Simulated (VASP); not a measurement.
All values below come from PBE GGA, VASP's PBE PAW potentials (set 64) (plane waves; VASP).

VASP ran on this input.

### INCAR
```
NSW=50   ! most ionic steps
IBRION=2
DIPOL=0.5 0.5 0.5
ISIF=2
ISMEAR=1
PREC=Normal
LWAVE=.TRUE.
NELM=100   ! most electronic steps
LDIPOL=.TRUE.
LCHARG=.FALSE.
IDIPOL=3
LREAL=.FALSE.   ! projection in real space or not
EDIFF=1E-5
SYSTEM=Y(100) slab
ALGO=Normal   ! blocked Davidson
LASPH=.TRUE.   ! aspherical one-centre terms
NELMIN=4
LMAXMIX=4   ! l cut-off of mixed one-centre charges
GGA=PE
SIGMA=0.1
ENCUT=400   ! plane-wave cut-off (eV)
EDIFFG=-0.03
```

File KPOINTS:
```
Automatic mesh
0
Gamma
8 5 1
0 0 0
```

File POSCAR:
```
Y(100) slab
1
    3.6569275307     0.0000000000     0.0000000000
    0.0000000000     5.6438162940     0.0000000000
    0.0000000000     0.0000000000    24.5294455569
Y
6
Direct
  0.5000000000   0.5000000000   0.3924080000
  0.0000000000   0.0000000000   0.3493720000
  0.0000000000   0.5000000000   0.5215180000
  0.5000000000   0.0000000000   0.4784820000
  0.5000000000   0.5000000000   0.6506280000
  0.0000000000   0.0000000000   0.6075920000
```

POTCAR, in this order: Y_sv (PBE.64 set). Program: vasp_std.

The run wrote:

File OSZICAR:
```
...
DAV:   6    -0.359926963769E+02    0.89280E-05   -0.21815E-04  1508   0.894E-02    0.588E-02
DAV:   7    -0.359926965739E+02   -0.19692E-06   -0.97576E-05  1453   0.405E-02
   2 F= -.35992697E+02 E0= -.35993980E+02  d E =-.213186E-01
       N       E                     dE             d eps       ncg     rms          rms(c)
DAV:   1    -0.359097268700E+02    0.82970E-01   -0.25244E+01  1170   0.287E+01    0.122E+00
DAV:   2    -0.360359467881E+02   -0.12622E+00   -0.13175E+00  1311   0.515E+00    0.889E-01
DAV:   3    -0.360378140141E+02   -0.18672E-02   -0.70668E-02  1885   0.115E+00    0.575E-01
DAV:   4    -0.360363544485E+02    0.14596E-02   -0.55335E-03  1533   0.406E-01    0.466E-01
DAV:   5    -0.360355978125E+02    0.75664E-03   -0.40186E-03  1533   0.276E-01    0.217E-01
DAV:   6    -0.360354250112E+02    0.17280E-03   -0.18157E-03  1620   0.218E-01    0.993E-02
DAV:   7    -0.360354658922E+02   -0.40881E-04   -0.58970E-04  1604   0.960E-02    0.573E-02
DAV:   8    -0.360354770987E+02   -0.11207E-04   -0.37937E-05  1244   0.259E-02    0.214E-02
DAV:   9    -0.360354823336E+02   -0.52349E-05   -0.77328E-06   896   0.138E-02
   3 F= -.36035482E+02 E0= -.36038249E+02  d E =-.641043E-01
       N       E                     dE             d eps       ncg     rms          rms(c)
DAV:   1    -0.354809584504E+02    0.55452E+00   -0.10109E+02  1170   0.574E+01    0.289E+00
DAV:   2    -0.360181137737E+02   -0.53716E+00   -0.56215E+00  1368   0.108E+01    0.211E+00
DAV:   3    -0.360222617387E+02   -0.41480E-02   -0.33257E-01  1871   0.255E+00    0.136E+00
DAV:   4    -0.360171927070E+02    0.50690E-02   -0.41638E-02  1548   0.810E-01    0.113E+00
DAV:   5    -0.360106342059E+02    0.65585E-02   -0.16944E-02  1661   0.683E-01    0.428E-01
DAV:   6    -0.360101526208E+02    0.48159E-03   -0.78763E-03  1572   0.493E-01    0.172E-01
DAV:   7    -0.360103705573E+02   -0.21794E-03   -0.31180E-03  1532   0.229E-01    0.925E-02
DAV:   8    -0.360104172190E+02   -0.46662E-04   -0.17090E-04  1524   0.666E-02    0.368E-02
DAV:   9    -0.360104312668E+02   -0.14048E-04   -0.38849E-05  1332   0.214E-02    0.312E-02
DAV:  10    -0.360104359113E+02   -0.46446E-05   -0.21563E-05  1061   0.204E-02
   4 F= -.36010436E+02 E0= -.36013052E+02  d E =-.390579E-01
       N       E                     dE             d eps       ncg     rms          rms(c)
DAV:   1    -0.358111009173E+02    0.19933E+00   -0.46093E+01  1170   0.391E+01    0.170E+00
DAV:   2    -0.360439952204E+02   -0.23289E+00   -0.24243E+00  1279   0.703E+00    0.125E+00
DAV:   3    -0.360489381260E+02   -0.49429E-02   -0.14734E-01  1892   0.161E+00    0.840E-01
DAV:   4    -0.360473338178E+02    0.16043E-02   -0.17229E-02  1576   0.581E-01    0.815E-01
DAV:   5    -0.360447578892E+02    0.25759E-02   -0.10360E-02  1540   0.402E-01    0.333E-01
DAV:   6    -0.360445082922E+02    0.24960E-03   -0.31344E-03  1556   0.343E-01    0.234E-01
DAV:   7    -0.360445359290E+02   -0.27637E-04   -0.13802E-03  1764   0.136E-01    0.135E-01
DAV:   8    -0.360445295198E+02    0.64092E-05   -0.25123E-04  1540   0.630E-02    0.272E-02
DAV:   9    -0.360445368794E+02   -0.73596E-05   -0.46421E-05  1093   0.289E-02
   5 F= -.36044537E+02 E0= -.36047843E+02  d E =-.731589E-01
       N       E                     dE             d eps       ncg     rms          rms(c)
DAV:   1    -0.360418924591E+02    0.26371E-02   -0.18406E+00  1202   0.721E+00    0.389E-01
DAV:   2    -0.360504120114E+02   -0.85196E-02   -0.90624E-02  1282   0.128E+00    0.281E-01
DAV:   3    -0.360504391599E+02   -0.27148E-04   -0.67321E-03  1902   0.264E-01    0.254E-01
DAV:   4    -0.360502993953E+02    0.13976E-03   -0.40895E-04  1488   0.755E-02    0.173E-01
DAV:   5    -0.360501304254E+02    0.16897E-03   -0.86056E-04  1804   0.140E-01    0.684E-02
DAV:   6    -0.360501196726E+02    0.10753E-04   -0.33443E-04  1556   0.726E-02    0.617E-02
DAV:   7    -0.360501163725E+02    0.33000E-05   -0.36351E-05  1270   0.215E-02
   6 F= -.36050116E+02 E0= -.36053414E+02  d E =-.557949E-02
       N       E                     dE             d eps       ncg     rms          rms(c)
DAV:   1    -0.360238794483E+02    0.26240E-01   -0.66443E+00  1202   0.137E+01    0.747E-01
DAV:   2    -0.360546501251E+02   -0.30771E-01   -0.32760E-01  1284   0.245E+00    0.505E-01
DAV:   3    -0.360549768264E+02   -0.32670E-03   -0.24136E-02  1918   0.501E-01    0.486E-01
DAV:   4    -0.360544117930E+02    0.56503E-03   -0.14571E-03  1511   0.144E-01    0.321E-01
DAV:   5    -0.360538152476E+02    0.59655E-03   -0.30735E-03  1668   0.264E-01    0.126E-01
DAV:   6    -0.360537941681E+02    0.21080E-04   -0.12299E-03  1541   0.136E-01    0.122E-01
DAV:   7    -0.360537736929E+02    0.20475E-04   -0.14897E-04  1558   0.420E-02    0.460E-02
DAV:   8    -0.360537768062E+02   -0.31133E-05   -0.25877E-05  1133   0.217E-02
   7 F= -.36053777E+02 E0= -.36056880E+02  d E =-.923993E-02
       N       E                     dE             d eps       ncg     rms          rms(c)
DAV:   1    -0.360534061953E+02    0.36750E-03   -0.97856E-02  1260   0.166E+00    0.927E-02
DAV:   2    -0.360538629745E+02   -0.45678E-03   -0.48416E-03  1304   0.294E-01    0.793E-02
DAV:   3    -0.360538523383E+02    0.10636E-04   -0.36716E-04  1726   0.616E-02    0.538E-02
DAV:   4    -0.360538445414E+02    0.77969E-05   -0.25899E-05  1081   0.212E-02
   8 F= -.36053845E+02 E0= -.36056980E+02  d E =-.930766E-02
       N       E                     dE             d eps       ncg     rms          rms(c)
DAV:   1    -0.360537153216E+02    0.13702E-03   -0.23569E-02  1300   0.807E-01    0.418E-02
DAV:   2    -0.360538171551E+02   -0.10183E-03   -0.10741E-03  1339   0.138E-01    0.296E-02
DAV:   3    -0.360538171571E+02   -0.19672E-08   -0.63955E-05  1495   0.277E-02    0.298E-02
DAV:   4    -0.360538155824E+02    0.15747E-05   -0.38026E-06   830   0.995E-03
   9 F= -.36053816E+02 E0= -.36056968E+02  d E =-.927870E-02
       N       E                     dE             d eps       ncg     rms          rms(c)
DAV:   1    -0.360538012809E+02    0.15876E-04   -0.63026E-03  1236   0.425E-01    0.234E-02
DAV:   2    -0.360538325517E+02   -0.31271E-04   -0.33110E-04  1240   0.768E-02    0.200E-02
DAV:   3    -0.360538322075E+02    0.34416E-06   -0.22458E-05  1065   0.162E-02    0.108E-02
DAV:   4    -0.360538318262E+02    0.38130E-06   -0.35092E-06   690   0.910E-03
  10 F= -.36053832E+02 E0= -.36056977E+02  d E =-.929495E-02
       N       E                     dE             d eps       ncg     rms          rms(c)
DAV:   1    -0.360531964157E+02    0.63579E-03   -0.24995E-01  1177   0.245E+00    0.157E-01
DAV:   2    -0.360544996606E+02   -0.13032E-02   -0.13438E-02  1237   0.429E-01    0.875E-02
DAV:   3    -0.360545021736E+02   -0.25130E-05   -0.64968E-04  1781   0.952E-02    0.598E-02
DAV:   4    -0.360544898767E+02    0.12297E-04   -0.10962E-04  1405   0.429E-02    0.506E-02
DAV:   5    -0.360544771436E+02    0.12733E-04   -0.49149E-05  1264   0.287E-02    0.215E-02
DAV:   6    -0.360544776566E+02   -0.51301E-06   -0.12356E-05   915   0.171E-02
  11 F= -.36054478E+02 E0= -.36057621E+02  d E =-.645830E-03
       N       E                     dE             d eps       ncg     rms          rms(c)
DAV:   1    -0.360491606455E+02    0.53165E-02   -0.12046E+00  1170   0.540E+00    0.346E-01
DAV:   2    -0.360554216671E+02   -0.62610E-02   -0.64512E-02  1237   0.945E-01    0.195E-01
DAV:   3    -0.360554235427E+02   -0.18756E-05   -0.30521E-03  1804   0.207E-01    0.135E-01
DAV:   4    -0.360553692074E+02    0.54335E-04   -0.52776E-04  1485   0.920E-02    0.113E-01
DAV:   5    -0.360552991391E+02    0.70068E-04   -0.22183E-04  1416   0.656E-02    0.431E-02
DAV:   6    -0.360553037756E+02   -0.46365E-05   -0.77669E-05  1348   0.360E-02
  12 F= -.36055304E+02 E0= -.36058408E+02  d E =-.147195E-02
```

OUTCAR:
```
------------------------ aborting loop because EDIFF is reached ----------------------------------------
  FORCE on cell =-STRESS in cart. coord.  units (eV):
  Direction    XX          YY          ZZ          XY          YZ          ZX
  --------------------------------------------------------------------------------------
  Total       -1.0996670     -1.7388226     -0.1382853      0.0000000      0.0000000      0.0000000
  in kB       -3.4801249     -5.5028656     -0.4376324      0.0000000      0.0000000      0.0000000
  external PRESSURE =      -3.1402076 kB  Pullay stress =       0.0000000 kB
  volume of cell :      506.26
      direct lattice vectors                 reciprocal lattice vectors
     3.656927531  0.000000000  0.000000000     0.273453600  0.000000000  0.000000000
     0.000000000  5.643816294  0.000000000     0.000000000  0.177185073  0.000000000
     0.000000000  0.000000000 24.529445557     0.000000000  0.000000000  0.040767330
 POSITION                                       TOTAL-FORCE (eV/Angst)
 -----------------------------------------------------------------------------------
      1.82846      2.82191      9.76870         0.000000      0.000000     -0.000042
      0.00000      0.00000      8.64857         0.000000      0.000000      0.003119
      0.00000      2.82191     12.85165         0.000000      0.000000     -0.010922
      1.82846      0.00000     11.67780         0.000000      0.000000      0.010922
      1.82846      2.82191     15.88088         0.000000      0.000000     -0.003119
      0.00000      0.00000     14.76075         0.000000      0.000000      0.000042
 -----------------------------------------------------------------------------------
    total drift:                                0.000000      0.000000      0.000000
  FREE ENERGIE OF THE ION-ELECTRON SYSTEM (eV)
  ---------------------------------------------------
  free  energy   TOTEN  =       -36.0553037756 eV

  energy  without entropy=      -36.0646179242  energy(sigma->0) =      -36.05840849

 reached required accuracy - stopping structural energy minimisation
```
(Selected blocks of OUTCAR.)

**CONTCAR**
```
Y(100) slab
   1.00000000000000
     3.6569275307000000    0.0000000000000000    0.0000000000000000
     0.0000000000000000    5.6438162939999996    0.0000000000000000
     0.0000000000000000    0.0000000000000000   24.5294455569000007
  Y
     6
Direct
     0.5000000000000000    0.5000000000000000    0.3982438174016192
     0.0000000000000000    0.0000000000000000    0.3525790954743199
     0.0000000000000000    0.5000000000000000    0.5239272547359451
     0.5000000000000000    0.0000000000000000    0.4760727452640546
     0.5000000000000000    0.5000000000000000    0.6474209045256801
     0.0000000000000000    0.0000000000000000    0.6017561825983808
```

The cell is a thin slab with vacuum, built from Y (hcp): (100) face.
